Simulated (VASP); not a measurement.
Method: LDA (Ceperley-Alder, Perdew-Zunger), VASP's LDA PAW potentials (set 64) (plane waves; VASP).

Input for VASP

### INCAR
```
PSTRESS=450
EDIFFG=-0.02
ISIF=3
IBRION=2
PREC=Accurate
LCHARG=.False.
NSW=40
LMAXMIX=6   # l cut-off of mixed one-centre charges
ISMEAR=0   # Gaussian
ALGO=Normal   # blocked Davidson
ENCUT=500   # plane-wave cut-off (eV)
NELM=100
EDIFF=1E-6
LREAL=.False.   # projection in real space or not
SYSTEM=HgTe
SIGMA=0.05   # width (eV)
LWAVE=.False.
LASPH=.True.
```

File KPOINTS:
```
K-points
0
G
  8 8 8
```

**POSCAR**
```
HgTe
1
    0.0000000000     2.8488346683     2.8488346683
    2.8488346683    -0.0000000000     2.8488346683
    2.8488346683     2.8488346683     0.0000000000
Hg Te
1 1
Direct
  0.0000000000   0.0000000000   0.0000000000
  0.2500000000   0.2500000000   0.2500000000
```

POTCAR, in this order: Hg Te (LDA.64 set). Program: vasp_std.

The run wrote:

File OUTCAR:
```
 ion  position               nearest neighbor table
   1  0.000  0.000  0.000-   2 2.47   2 2.47   2 2.47   2 2.47
   2  0.250  0.250  0.250-   1 2.47   1 2.47   1 2.47   1 2.47
  LATTYP: Found a face centered cubic cell.
 ALAT       =     5.6976693366
 Subroutine PRICEL returns:
 Original cell was already a primitive cell.
 Subroutine GETGRP returns: Found 24 space group operations
The static configuration has the point symmetry T_d .
The dynamic configuration has the point symmetry T_d .
 Subroutine INISYM returns: Found 24 space group operations
 Subroutine IBZKPT returns following result:
 Found     29 irreducible k-points:

 Following reciprocal coordinates:
            Coordinates               Weight
  0.000000  0.000000  0.000000      1.000000
  0.125000  0.000000  0.000000      8.000000
  0.250000  0.000000  0.000000      8.000000
  0.375000  0.000000  0.000000      8.000000
  0.500000  0.000000  0.000000      4.000000
  0.125000  0.125000  0.000000      6.000000
  0.250000  0.125000  0.000000     24.000000
  0.375000  0.125000  0.000000     24.000000
  0.500000  0.125000  0.000000     24.000000
 -0.375000  0.125000  0.000000     24.000000
 -0.250000  0.125000  0.000000     24.000000
 -0.125000  0.125000  0.000000     12.000000
  0.250000  0.250000  0.000000      6.000000
  0.375000  0.250000  0.000000     24.000000
  0.500000  0.250000  0.000000     24.000000
 -0.375000  0.250000  0.000000     24.000000
 -0.250000  0.250000  0.000000     12.000000
  0.375000  0.375000  0.000000      6.000000
  0.500000  0.375000  0.000000     24.000000
 -0.375000  0.375000  0.000000     12.000000
  0.500000  0.500000  0.000000      3.000000
  0.375000  0.250000  0.125000     24.000000
  0.500000  0.250000  0.125000     48.000000
 -0.375000  0.250000  0.125000     24.000000
...
```

OSZICAR:
```
       N       E                     dE             d eps       ncg     rms          rms(c)
DAV:   1     0.113252290366E+03    0.11325E+03   -0.85831E+03   762   0.122E+03
DAV:   2     0.505603552568E+00   -0.11275E+03   -0.10840E+03   804   0.289E+02
DAV:   3    -0.336579250131E+01   -0.38714E+01   -0.38493E+01   959   0.543E+01
DAV:   4    -0.340001313561E+01   -0.34221E-01   -0.34209E-01   945   0.483E+00
DAV:   5    -0.340038504892E+01   -0.37191E-03   -0.37191E-03   927   0.414E-01    0.184E+01
DAV:   6    -0.306672061443E+01    0.33366E+00   -0.65092E-01   894   0.137E+01    0.126E+01
DAV:   7    -0.301989761007E+01    0.46823E-01   -0.23537E-01   854   0.448E+00    0.238E+00
DAV:   8    -0.301490549554E+01    0.49921E-02   -0.33171E-02   819   0.277E+00    0.109E+00
DAV:   9    -0.301449035797E+01    0.41514E-03   -0.25272E-03   839   0.445E-01    0.296E-01
DAV:  10    -0.301447046996E+01    0.19888E-04   -0.14708E-04   930   0.119E-01    0.693E-02
DAV:  11    -0.301446845403E+01    0.20159E-05   -0.21665E-05   824   0.567E-02    0.194E-02
DAV:  12    -0.301446784157E+01    0.61246E-06   -0.25507E-06   808   0.194E-02
   1 F= 0.99732745E+01 E0= 0.99732903E+01  d E =0.997327E+01
```

### OUTCAR
```
------------------------ aborting loop because EDIFF is reached ----------------------------------------
  FORCE on cell =-STRESS in cart. coord.  units (eV):
  Direction    XX          YY          ZZ          XY          YZ          ZX
  --------------------------------------------------------------------------------------
  Total       13.0171276     13.0171276     13.0171276      0.0000000      0.0000000     -0.0000000
  in kB      451.0181411    451.0181411    451.0181411      0.0000000      0.0000000     -0.0000000
  external PRESSURE =       1.0181411 kB  Pullay stress =     450.0000000 kB
  volume of cell :       46.24
      direct lattice vectors                 reciprocal lattice vectors
     0.000000000  2.848834668  2.848834668    -0.175510361  0.175510361  0.175510361
     2.848834668  0.000000000  2.848834668     0.175510361 -0.175510361  0.175510361
     2.848834668  2.848834668  0.000000000     0.175510361  0.175510361 -0.175510361
 POSITION                                       TOTAL-FORCE (eV/Angst)
 -----------------------------------------------------------------------------------
      0.00000      0.00000      0.00000         0.000000      0.000000      0.000000
      1.42442      1.42442      1.42442        -0.000000     -0.000000     -0.000000
 -----------------------------------------------------------------------------------
    total drift:                                0.000001      0.000001      0.000000
  FREE ENERGIE OF THE ION-ELECTRON SYSTEM (eV)
  ---------------------------------------------------
  free  energy   TOTEN  =        -3.0144678416 eV

  energy  without entropy=       -3.0144363133  energy(sigma->0) =       -3.01445208
  enthalpy is  TOTEN    =         9.9732745016 eV   P V=       12.9877423432

 reached required accuracy - stopping structural energy minimisation
```
(Selected blocks of OUTCAR.)

The compound is HgTe in the zinc blende structure. It was relaxed first under an external pressure of 45 GPa. At this pressure the structure is hypothetical, kept by the symmetry of the cell: real HgTe leaves zinc blende for denser phases at far lower pressure.
